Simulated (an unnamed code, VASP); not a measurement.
# C ((12,0) C nanotube) in two plane-wave programs

Aim: how closely do two programs agree when they are given the same cell, functional and k mesh? Of the first pair: The structure shown is the start of the unnamed-code relaxation below; VASP solves that cell, so the two are compared at the walk's first step.

Method: plane waves, with VASP 6.6.1 beside it; PBE, in the unnamed code.

## Step 1: The structure

The cell holds 48 atoms: 48 C. Cell: a = 16.195 Å, b = 16.195 Å, c = 4.528 Å, α = 90.0°, β = 90.0°, γ = 90.0°. Vacuum lies along a and b. The structure's axis is c.

## Step 2: unnamed code: relaxation, PBE

The unnamed code runs on its default PAW (the set named soft_2) files.

The two programs are compared at the cell with which this relaxation starts, whose forces are those of its first step.

input.yaml reads:

```yaml
crystal:
  lattice:
    - [16.195, 0.0, 0.0]
    - [0.0, 16.195, 0.0]
    - [0.0, 0.0, 4.5278226129]
  atoms:
    - { symbol: C, position: [0.20744307, 0.499989021, 0.000250557] }
    - { symbol: C, position: [0.246644166, 0.646256651, 0.000247764] }
    - { symbol: C, position: [0.246644166, 0.35372139, 0.000247764] }
    - { symbol: C, position: [0.35372139, 0.753333875, 0.000247764] }
    - { symbol: C, position: [0.35372139, 0.246644166, 0.000247764] }
    - { symbol: C, position: [0.499989021, 0.792534972, 0.000250557] }
    - { symbol: C, position: [0.499989021, 0.20744307, 0.000250557] }
    - { symbol: C, position: [0.646256651, 0.753333875, 0.000247764] }
    - { symbol: C, position: [0.646256651, 0.246644166, 0.000247764] }
    - { symbol: C, position: [0.753333875, 0.646256651, 0.000247764] }
    - { symbol: C, position: [0.753333875, 0.35372139, 0.000247764] }
    - { symbol: C, position: [0.792534972, 0.499989021, 0.000250557] }
    - { symbol: C, position: [0.20744307, 0.499989021, 0.333082777] }
    - { symbol: C, position: [0.246644166, 0.646256651, 0.333085569] }
    - { symbol: C, position: [0.246644166, 0.35372139, 0.333085569] }
    - { symbol: C, position: [0.35372139, 0.753333875, 0.333085569] }
    - { symbol: C, position: [0.35372139, 0.246644166, 0.333085569] }
    - { symbol: C, position: [0.499989021, 0.792534972, 0.333082777] }
    - { symbol: C, position: [0.499989021, 0.20744307, 0.333082777] }
    - { symbol: C, position: [0.646256651, 0.753333875, 0.333085569] }
    - { symbol: C, position: [0.646256651, 0.246644166, 0.333085569] }
    - { symbol: C, position: [0.753333875, 0.646256651, 0.333085569] }
    - { symbol: C, position: [0.753333875, 0.35372139, 0.333085569] }
    - { symbol: C, position: [0.792534972, 0.499989021, 0.333082777] }
    - { symbol: C, position: [0.217415673, 0.575703916, 0.500247797] }
    - { symbol: C, position: [0.217415673, 0.424274125, 0.500247797] }
    - { symbol: C, position: [0.293134494, 0.706843547, 0.50025045] }
    - { symbol: C, position: [0.293134494, 0.293134494, 0.50025045] }
    - { symbol: C, position: [0.424274125, 0.782562369, 0.500247797] }
    - { symbol: C, position: [0.424274125, 0.217415673, 0.500247797] }
    - { symbol: C, position: [0.575703916, 0.782562369, 0.500247797] }
    - { symbol: C, position: [0.575703916, 0.217415673, 0.500247797] }
    - { symbol: C, position: [0.706843547, 0.706843547, 0.50025045] }
    - { symbol: C, position: [0.706843547, 0.293134494, 0.50025045] }
    - { symbol: C, position: [0.782562369, 0.575703916, 0.500247797] }
    - { symbol: C, position: [0.782562369, 0.424274125, 0.500247797] }
    - { symbol: C, position: [0.217415673, 0.575703916, 0.833085536] }
    - { symbol: C, position: [0.217415673, 0.424274125, 0.833085536] }
    - { symbol: C, position: [0.293134494, 0.706843547, 0.833082883] }
    - { symbol: C, position: [0.293134494, 0.293134494, 0.833082883] }
    - { symbol: C, position: [0.424274125, 0.782562369, 0.833085536] }
    - { symbol: C, position: [0.424274125, 0.217415673, 0.833085536] }
    - { symbol: C, position: [0.575703916, 0.782562369, 0.833085536] }
    - { symbol: C, position: [0.575703916, 0.217415673, 0.833085536] }
    - { symbol: C, position: [0.706843547, 0.706843547, 0.833082883] }
    - { symbol: C, position: [0.706843547, 0.293134494, 0.833082883] }
    - { symbol: C, position: [0.782562369, 0.575703916, 0.833085536] }
    - { symbol: C, position: [0.782562369, 0.424274125, 0.833085536] }
kpoints:
  mp_grid: { grid: [1, 1, 14] }
  band_path: { path: ["Γ", Z], npoints: 50 }
scf:
  occupations: { method: fermi_dirac, width: 0.05 }
hamiltonian:
  xc: pbe
relax:
  max_steps: 40
  f_tol: 0.02
output:
  stress: true
```

Run with:

```bash
dft run input.yaml --threads 4 --pin off --max-ram 16384MiB --backend cpu --events-out ev --progress --plain --runs-dir out
```

Numbers of over 12 decimals in the logs are rounded to 6 here.

The log of the run:

```text
Warning: output.stress: scf.convergence.dr2_threshold = 1e-7 eV (the SCF's general default) is looser than the 4.8e-9 eV advised for a printed stress (1e-10 eV for each atom of the cell: 48). What an SCF threshold leaves in a stress goes as its square root, and in the free energy as the threshold itself, and one threshold admits the most on a small cell: [figures from the program's tests cut] Every solve of this run  [...]
Engine: dft, aarch64-unknown-linux-gnu
Pseudopotentials: kind: paw
Pseudopotential: C, paw, valence charge 4, recommended cutoff 420 eV (normal), C.paw
Functional definition: PBE
  parameter kappa = 0.804
  parameter beta = 0.066725
  exchange = pbe_x(kappa = kappa, mu = beta*pi^2/3)
  correlation = pbe_c(beta = beta)
Crystal: 48 atoms, lattice volume = 1187.548 Å³
Basis set: ecut = 420 eV, 23239 PW (Γ), exchange–correlation on 240×240×64 points (8 copies of the dense FFT grid, shifted against one another)
Bands: 144, of which v1, the nominal top of the filled ones, is band 96 counted from 1 (95 counted from 0)
Symmetry: 16 space group operations
Space group: P4/mmm (ITA 123), of the structure as read, at distance tolerance 1.1e-4 Å
k-points: 8 of 14
Non-local potential: C, projectors of the file, l = 0: 2, l = 1: 2, l = 2: 1
PAW form: soft (Blöchl's): semilocal exchange-correlation on the pseudo side does not see the compensation charge
PAW one-centre angular grid: C, 110 points (default); XC on 64 Gauss nodes
Initial density: superposition of atomic densities (neutral atoms: chi_scale 0, normalization atom), corrected by the library's trained network
Initial wavefunctions: pseudopotential atomic-orbital guess
Functional: x = pbe(κ = 0.804, μ = 0.219515), c = pbe(β = 0.066725)
SCF iter   1: F=—  HF=-12036.545039 eV  |F-HF|=—  |Δ(HF+E_count)|=         —  Δρ=2.27e-3  dr2=6.79e-2  ethr=1.77e-3  ⟨swp⟩=12.1  Hψ=7562  notcnv=0  defer=158
preconditioner: auto → Resta (q_TF=auto, 2.014 Å⁻¹)  ε∞=2.2  [insulator: Δε(μ)=0.648 eV  Ē_g=13.856 eV  σ=0.050 eV  W_gap=1.00  n_scr=178 (ndim 8)  ℏωp=14.9 eV  f_vac=0.585  D(μ)=0.02/eV (n_scr^D=0)  ε∞_Penn≈2.2  vacuum switching on, ρ_ref=1.4e-2 e/Å³]
SCF iter   2: F=—  HF=-12036.545604 eV  |F-HF|=—  |Δ(HF+E_count)|=   5.65e-4  Δρ=1.23e-3  dr2=1.13e-2  ethr=3.54e-5  ⟨swp⟩=2.8  Hψ=1817  notcnv=0  defer=241
SCF iter   3: F=—  HF=-12036.550735 eV  |F-HF|=—  |Δ(HF+E_count)|=   5.13e-3  Δρ=2.78e-4  dr2=6.71e-4  ethr=5.86e-6  ⟨swp⟩=3.0  Hψ=1628  notcnv=0  defer=241
SCF iter   4: F=—  HF=-12036.552558 eV  |F-HF|=—  |Δ(HF+E_count)|=   1.82e-3  Δρ=4.82e-5  dr2=2.19e-5  ethr=3.50e-7  ⟨swp⟩=2.8  Hψ=1564  notcnv=0  defer=242
iter 5 did not close the SCF: its close was put off for the readings that it lacked (scf_convergence_deferred on its scf_iter line)
SCF iter   5: F=-12036.552577 eV  HF=-12036.552576 eV  |F-HF|=9.20e-7  |Δ(HF+E_count)|=   1.81e-5  Δρ=5.95e-6  dr2=4.02e-7  ethr=1.14e-8  ⟨swp⟩=2.5  Hψ=1678  notcnv=0  defer=242
SCF iter   6: F=-12036.552577 eV  HF=-12036.552577 eV  |F-HF|=2.14e-7  |Δ(HF+E_count)|=   1.06e-6  Δρ=2.76e-6  dr2=2.36e-7  ethr=2.10e-10  ⟨swp⟩=1.9  Hψ=2881  notcnv=0
SCF 1 converged in 6 iterations: F = -12036.552577 eV  dr2 = 2.36e-7
  greatest PAW one-centre occupation: 0.653 electrons in one spin orbital (limit 2), on the C atom at site 38 (counted from 0), in its partial waves of l = 0
relax step   1: F+E_penalty+E_count = -12036.55257728 eV  Δ(F+E_penalty+E_count) = +0.000e0 eV  max|allowed force component| = 1.434e-1 eV/Å  Δτ_max = 0.0000 Å  (6 SCF iters, dr2 threshold 1.00e-5 eV, accepted)
Initial density: handed on by an earlier stage of this run
Initial wavefunctions: those handed on with the density
iter 1 solved again at ethr=2.76e-4 eV; its pass at ethr=3.10e-3 eV (dr2=5.31e-1 eV) is discarded
SCF iter   1: F=—  HF=-12036.824771 eV  |F-HF|=—  |Δ(HF+E_count)|=         —  Δρ=7.35e-3  dr2=5.26e-1  ethr=2.76e-4  ⟨swp⟩=1.2  Hψ=3919  notcnv=0  defer=298
[...]
k-point 1: bands = [... 92 lower, -1.1417, -1.1417, -0.9505, -0.9496, 0.3291, 0.3319, 0.6947, 0.6947, ... 44 higher]
  k-point 2: bands = [... 92 lower, -1.4375, -1.4364, -1.2966, -1.2966, 0.7992, 0.7992, 0.8101, 0.8133, ... 44 higher]
  k-point 7: bands = [... 92 lower, -2.7015, -2.7015, -2.1553, -2.1535, 1.3674, 1.3742, 2.0138, 2.0138, ... 44 higher]
--- Relaxed structure (3 steps of the walk, 3 accepted, 0 SCFs on fresh bases) ---
  F+E_penalty+E_count = -12036.67516997 eV   max|allowed force component| = 1.972e-2 eV/Å
  atoms:
    - { symbol: C, position: [0.209773, 0.499989, 0.000773638] }
    - { symbol: C, position: [0.248657, 0.645095, 0.000771046] }
    - { symbol: C, position: [0.248657, 0.354883, 0.000771046] }
    - { symbol: C, position: [0.354883, 0.751321, 0.000771046] }
    - { symbol: C, position: [0.354883, 0.248657, 0.000771046] }
    - { symbol: C, position: [0.499989, 0.790205, 0.000773638] }
    - { symbol: C, position: [0.499989, 0.209773, 0.000773638] }
    - { symbol: C, position: [0.645095, 0.751321, 0.000771046] }
    - { symbol: C, position: [0.645095, 0.248657, 0.000771046] }
    - { symbol: C, position: [0.751321, 0.645095, 0.000771046] }
    - { symbol: C, position: [0.751321, 0.354883, 0.000771046] }
    - { symbol: C, position: [0.790205, 0.499989, 0.000773638] }
    - { symbol: C, position: [0.209773, 0.499989, 0.332560] }
    - { symbol: C, position: [0.248657, 0.645095, 0.332562] }
    - { symbol: C, position: [0.248657, 0.354883, 0.332562] }
    - { symbol: C, position: [0.354883, 0.751321, 0.332562] }
    - { symbol: C, position: [0.354883, 0.248657, 0.332562] }
    - { symbol: C, position: [0.499989, 0.790205, 0.332560] }
    - { symbol: C, position: [0.499989, 0.209773, 0.332560] }
    - { symbol: C, position: [0.645095, 0.751321, 0.332562] }
    - { symbol: C, position: [0.645095, 0.248657, 0.332562] }
    - { symbol: C, position: [0.751321, 0.645095, 0.332562] }
    - { symbol: C, position: [0.751321, 0.354883, 0.332562] }
    - { symbol: C, position: [0.790205, 0.499989, 0.332560] }
[...]
- { symbol: C, position: [0.424876, 0.780317, 0.832563] }
    - { symbol: C, position: [0.424876, 0.219661, 0.832563] }
    - { symbol: C, position: [0.575102, 0.780317, 0.832563] }
    - { symbol: C, position: [0.575102, 0.219661, 0.832563] }
    - { symbol: C, position: [0.705198, 0.705198, 0.832560] }
    - { symbol: C, position: [0.705198, 0.294780, 0.832560] }
    - { symbol: C, position: [0.780317, 0.575102, 0.832563] }
    - { symbol: C, position: [0.780317, 0.424876, 0.832563] }
```

Run time: 4 min. Hardware: 4 threads of Arm Neoverse V1, shared host; peak memory 6.1 GiB.

## Step 3: VASP: single point, PBE, start cell, pair 1

The same cell, functional, mesh and smearing now go to VASP, with its own data sets.

Lines of VASP's logs that name or quote its potential files are left out.

INCAR reads:

```
SYSTEM = C
PREC = Accurate
ENCUT = 520
EDIFF = 1E-06
NELM = 120
ISMEAR = -1
SIGMA = 0.05
LREAL = Auto
ALGO = Normal
GGA = PE
NBANDS = 136
LORBIT = 11
LWAVE = .FALSE.
LCHARG = .FALSE.
ISIF = 2
LASPH = .TRUE.
GGA_COMPAT = .FALSE.
EFERMI = MIDGAP
KPAR = 8
```

POSCAR reads:

```
C
1.0
   16.1950000000      0.0000000000      0.0000000000
    0.0000000000     16.1950000000      0.0000000000
    0.0000000000      0.0000000000      4.5278226129
C
48
Direct
    0.2074430689      0.4999890090      0.0002504515
    0.2466441494      0.6462566224      0.0002478012
    0.2466441494      0.3537213955      0.0002478012
    0.3537213955      0.7533338685      0.0002478012
    0.3537213955      0.2466441494      0.0002478012
    0.4999890090      0.7925349491      0.0002504515
    0.4999890090      0.2074430689      0.0002504515
    0.6462566224      0.7533338685      0.0002478012
    0.6462566224      0.2466441494      0.0002478012
    0.7533338685      0.6462566224      0.0002478012
    0.7533338685      0.3537213955      0.0002478012
    0.7925349491      0.4999890090      0.0002504515
    0.2074430689      0.4999890090      0.3330828367
    0.2466441494      0.6462566224      0.3330854870
    0.2466441494      0.3537213955      0.3330854870
    0.3537213955      0.7533338685      0.3330854870
    0.3537213955      0.2466441494      0.3330854870
    0.4999890090      0.7925349491      0.3330828367
    0.4999890090      0.2074430689      0.3330828367
    0.6462566224      0.7533338685      0.3330854870
    0.6462566224      0.2466441494      0.3330854870
    0.7533338685      0.6462566224      0.3330854870
    0.7533338685      0.3537213955      0.3330854870
    0.7925349491      0.4999890090      0.3330828367
    0.2174156530      0.5757039210      0.5002476908
    0.2174156530      0.4242740969      0.5002476908
    0.2931344860      0.7068435320      0.5002503410
    0.2931344860      0.2931344860      0.5002503410
    0.4242740969      0.7825623650      0.5002476908
    0.4242740969      0.2174156530      0.5002476908
    0.5757039210      0.7825623650      0.5002476908
    0.5757039210      0.2174156530      0.5002476908
    0.7068435320      0.7068435320      0.5002503410
    0.7068435320      0.2931344860      0.5002503410
    0.7825623650      0.5757039210      0.5002476908
    0.7825623650      0.4242740969      0.5002476908
    0.2174156530      0.5757039210      0.8330855974
    0.2174156530      0.4242740969      0.8330855974
    0.2931344860      0.7068435320      0.8330829472
    0.2931344860      0.2931344860      0.8330829472
    0.4242740969      0.7825623650      0.8330855974
    0.4242740969      0.2174156530      0.8330855974
    0.5757039210      0.7825623650      0.8330855974
    0.5757039210      0.2174156530      0.8330855974
    0.7068435320      0.7068435320      0.8330829472
    0.7068435320      0.2931344860      0.8330829472
    0.7825623650      0.5757039210      0.8330855974
    0.7825623650      0.4242740969      0.8330855974
```

KPOINTS reads:

```
Automatic mesh
0
Gamma
1 1 14
0 0 0
```

Potentials, in the order of the species: C (PBE family, release 64).

Run with:

```bash
mpirun -np 8 vasp_std
```

The log of the run:

```text
[banner, memory and clock lines left out]
running    8 mpi-ranks, on    1 nodes
[...]
|                                                                             |
|           W    W    AA    RRRRR   N    N  II  N    N   GGGG   !!!           |
|           W    W   A  A   R    R  NN   N  II  NN   N  G    G  !!!           |
|           W    W  A    A  R    R  N N  N  II  N N  N  G       !!!           |
|           W WW W  AAAAAA  RRRRR   N  N N  II  N  N N  G  GGG   !            |
|           WW  WW  A    A  R   R   N   NN  II  N   NN  G    G                |
|           W    W  A    A  R    R  N    N  II  N    N   GGGG   !!!           |
|                                                                             |
|     For optimal performance we recommend to set                             |
|       NCORE = 2 up to number-of-cores-per-socket                            |
|     NCORE specifies how many cores store one orbital (NPAR=cpu/NCORE).      |
|     This setting can greatly improve the performance of VASP for DFT.       |
|     The default, NCORE=1 might be grossly inefficient on modern             |
|     multi-core architectures or massively parallel machines. Do your        |
|     Unfortunately you need to use the default for GW and RPA                |
|     calculations (for HF NCORE is supported but not extensively tested      |
|     yet).                                                                   |
|                                                                             |

 LDA part: xc-table for (Slater+PW92), standard interpolation
 POSCAR, INCAR and KPOINTS ok, starting setup
[...]
entering main loop
       N       E                     dE             d eps       ncg     rms          rms(c)
DAV:   1     0.140073310912E+04    0.14007E+04   -0.79942E+04  2232   0.115E+03
DAV:   2    -0.240016314051E+03   -0.16407E+04   -0.15632E+04  3056   0.276E+02
DAV:   3    -0.450320536667E+03   -0.21030E+03   -0.20858E+03  2656   0.993E+01
DAV:   4    -0.456994626480E+03   -0.66741E+01   -0.66424E+01  2832   0.208E+01
[...]
DAV:  19    -0.434278970309E+03   -0.14085E-04   -0.19638E-06  1936   0.195E-03    0.645E-04
DAV:  20    -0.434278971592E+03   -0.12824E-05   -0.21084E-07  1664   0.866E-04    0.340E-04
DAV:  21    -0.434278972165E+03   -0.57318E-06   -0.51820E-08  1640   0.463E-04
   1 F= -.43427897E+03 E0= -.43427882E+03  d E =-.311714E-03
```

From OUTCAR (step 3):

```text
  Total      -11.4013530    -11.4013530   -146.2630892     -0.0000000     -0.0000000     -0.0000000
  in kB      -15.3821012    -15.3821012   -197.3304087     -0.0000000     -0.0000000     -0.0000000
  external PRESSURE =     -76.0315370 kB  Pullay stress =       0.0000000 kB

 POSITION                                       TOTAL-FORCE (eV/Angst)
 -----------------------------------------------------------------------------------
      3.35954      8.09732      0.00113         0.100030     -0.000000      0.160860
      3.99440     10.46613      0.00112         0.081872     -0.048034      0.158141
      3.99440      5.72852      0.00112         0.081872      0.048034      0.158141
      5.72852     12.20024      0.00112         0.048034     -0.081872      0.158141
      5.72852      3.99440      0.00112         0.048034      0.081872      0.158141
      8.09732     12.83510      0.00113         0.000000     -0.100030      0.160860
      8.09732      3.35954      0.00113         0.000000      0.100030      0.160860
     10.46613     12.20024      0.00112        -0.048034     -0.081872      0.158141
     10.46613      3.99440      0.00112        -0.048034      0.081872      0.158141
     12.20024     10.46613      0.00112        -0.081872     -0.048034      0.158141
     12.20024      5.72852      0.00112        -0.081872      0.048034      0.158141
     12.83510      8.09732      0.00113        -0.100030     -0.000000      0.160860
      3.35954      8.09732      1.50814         0.100030     -0.000000     -0.160860
      3.99440     10.46613      1.50815         0.081872     -0.048034     -0.158141
[...]
-----------------------------------------------------------------------------------
    total drift:                               -0.000010     -0.000010      0.000000

  FREE ENERGIE OF THE ION-ELECTRON SYSTEM (eV)
  ---------------------------------------------------
  free  energy   TOTEN  =      -434.2789721649 eV

  energy  without entropy=     -434.2786604506  energy(sigma->0) =     -434.27881631

[... 3 further parts left out ...]
[key lines of the parts left out:]
E-fermi :  -1.1514
```

## Step 4: Comparison

Known differences besides the potentials themselves: the cutoff is 420 eV in the unnamed code and 520 eV in VASP (PREC = Accurate, projectors in real space). Total energies have different zeros and are not compared.

Forces on 10 of the 48 atoms, those with the largest forces and the largest differences (eV/Å; atoms numbered as in POSCAR):

| atom | unnamed code x, y, z | VASP x, y, z |
| --- | --- | --- |
| C1 | 0.108, 0.000, 0.143 | 0.100, 0.000, 0.161 |
| C6 | 0.000, -0.108, 0.143 | 0.000, -0.100, 0.161 |
| C7 | 0.000, 0.108, 0.143 | 0.000, 0.100, 0.161 |
| C12 | -0.108, 0.000, 0.143 | -0.100, 0.000, 0.161 |
| C13 | 0.108, 0.000, -0.143 | 0.100, 0.000, -0.161 |
| C19 | 0.000, 0.108, -0.143 | 0.000, 0.100, -0.161 |
| C24 | -0.108, 0.000, -0.143 | -0.100, 0.000, -0.161 |
| C27 | 0.076, -0.076, 0.143 | 0.068, -0.068, 0.159 |
| C28 | 0.076, 0.076, 0.143 | 0.068, 0.068, 0.159 |
| C46 | -0.076, 0.076, -0.143 | -0.068, 0.068, -0.159 |

The forces differ by 11 meV/Å r.m.s., which is 10.2 % of the r.m.s. force of 0.108 eV/Å (both taken over all components).

## Step 5: unnamed code: relaxation, PBE

This run makes the geometry at which the two programs are then compared.

The structure compared here is the end of the unnamed-code relaxation.

This is the run of step 2 again, met here at its other cell.

(Continued in part 2 of 2.)

[Lines on the potential files, build, host, timing and source positions are cut from VASP's logs without a mark.]

[Logs are printed without paths, hosts, clocks, repeated set-up lines and the standing remarks that a program may print on its own settings, such as how far it seeks lower states.]

[Hosts, paths, dates, database ids (printed as entryN), source tags and the programs' standing remarks are cut or masked in the printed files.]

[VASP runs that did not converge can be left out without a line of their own.]
